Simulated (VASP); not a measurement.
# From VASP inputs to the unnamed code: BeI₂ (1T (CdI2) bulk)

INCAR

```
LCHARG = .TRUE.
ISIF = 2
LASPH = .TRUE.
EDIFF = 1E-7
PREC = Accurate
LWAVE = .FALSE.
LREAL = .FALSE.
NELM = 120
IBRION = -1
LELF = .TRUE.
GGA = PS
NBANDS = 15
SIGMA = 0.01
ENCUT = 520
ISMEAR = 0
NSW = 0
```

KPOINTS

```
KPOINTS created by Atomic Simulation Environment
0
Gamma
12 12 4
0 0 0
```

KPOINTS_OPT

```
special points
9
Reciprocal
0.0000000000 0.0000000000 0.0000000000 1
0.5000000000 0.0000000000 0.0000000000 1
0.3333333333 0.3333333333 0.0000000000 1
0.0000000000 0.0000000000 0.5000000000 1
0.5000000000 0.0000000000 0.5000000000 1
0.3333333333 0.3333333333 0.5000000000 1
0.1500000000 0.0000000000 0.0000000000 1
0.5000000000 0.0000000000 0.3000000000 1
0.5000000000 0.0000000000 0.2000000000 1
```

POSCAR

```
Be I
 1.0000000000000000
     3.8330708242794675    0.0000000000291759    0.0000000000000000
    -1.9165354121650009    3.3195367083163894   -0.0000000000000000
     0.0000000000000000    0.0000000000000000    6.6576119094654551
 Be  I
   1   2
Cartesian
  0.0000000000000000 -0.0000000000000000 -0.0000000000000000
 -0.0000000000168447  2.2130244722206514  1.5151516696122465
  1.9165354121313112  1.1065122361249138  5.1424602398532091
```

VASP ran with the recommended PBE PAW datasets (16 valence electrons in the cell).

Q: Write an unnamed-code input for this cell and level of theory.

A: 

```yaml
crystal:
  lattice:
    - [3.8330708243, 0.0, 0.0]
    - [-1.9165354122, 3.3195367083, 0.0]
    - [0.0, 0.0, 6.6576119095]
  atoms:
    - { symbol: Be, position: [0.0, 0.0, 0.0] }
    - { symbol: I, position: [0.3333333333, 0.6666666667, 0.2275818552] }
    - { symbol: I, position: [0.6666666667, 0.3333333333, 0.7724181448] }
kpoints:
  mp_grid: { grid: [12, 12, 4] }
  band_path:
    path:
      - [0.0, 0.0, 0.0]
      - [0.5, 0.0, 0.0]
      - [0.3333333333, 0.3333333333, 0.0]
      - [0.0, 0.0, 0.5]
      - [0.5, 0.0, 0.5]
      - [0.3333333333, 0.3333333333, 0.5]
      - [0.15, 0.0, 0.0]
      - [0.5, 0.0, 0.3]
      - [0.5, 0.0, 0.2]
    npoints: 1
hamiltonian:
  xc: pbesol
scf:
  occupations: { method: fixed }
  n_extra_bands: 4
output:
  forces: true
  stress: true
  eigenvalues: true
```

Other inputs would serve too.

```json
{"": "gap between bands v and c", "VASP": "2.39 eV", "unnamed code": "2.39 eV"}
{"": "least direct gap", "VASP": "2.95 eV", "unnamed code": "2.95 eV"}
{"": "pressure", "VASP": "-1.1 GPa", "unnamed code": "-1.2 GPa"}
{"": "largest force", "VASP": "0.17 eV/Å", "unnamed code": "0.18 eV/Å"}
```

Each program uses its own PAW datasets. VASP's cell holds 16 valence electrons and the unnamed code's 36. The unnamed code's stress includes a Pulay correction; VASP's doesn't.

The PBEsol single point behind this (3 atoms in its input) needed 74 s on one MPI rank of Intel Xeon Platinum 8488C. Command: `mpirun -np 1 vasp_std`. The host was shared with other jobs.
